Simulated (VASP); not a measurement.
Input:

```yaml
crystal:
  lattice:
    - [3.88574, 0.00000, 0.00000]
    - [0.00000, 3.88574, 0.00000]
    - [0.00000, 0.00000, 3.88574]
  atoms:
    - { symbol: K, position: [0.00000, 0.00000, 0.00000] }
    - { symbol: Os, position: [0.50000, 0.50000, 0.50000] }
    - { symbol: O, position: [0.50000, 0.50000, 0.00000] }
    - { symbol: O, position: [0.00000, 0.50000, 0.50000] }
    - { symbol: O, position: [0.50000, 0.00000, 0.50000] }
```

All values below come from PBEsol GGA, VASP's PBE PAW potentials (set 64) (plane waves; VASP). Run with 520 eV cut-off, 9×9×9 Γ-centred mesh, tetrahedra with Blöchl corrections, potentials K_sv Os O.

The run is non-magnetic (no spin polarisation) and leaves out spin–orbit coupling; magnetic order wasn't tried. The cores are frozen, which limits the accuracy of field gradients.

**Question.** Give the principal components of the electric field gradient (V/Å²) and the asymmetry η at each nucleus.

**Answer.** 
| atom | Vxx | Vyy | Vzz | η |
|---|---|---|---|---|
| K1 | 0.0 | 0.0 | 0.0 | - |
| Os2 | 0.0 | 0.0 | 0.0 | - |
| O3 | -52.5 | -52.5 | 105.0 | 0.00 |
| O4 | -52.5 | -52.5 | 105.0 | 0.00 |
| O5 | -52.5 | -52.5 | 105.0 | 0.00 |

The structure comes from a computed database's KOsO3 entry (Pm-3m); how it stands against other phases isn't given here. It was relaxed first.
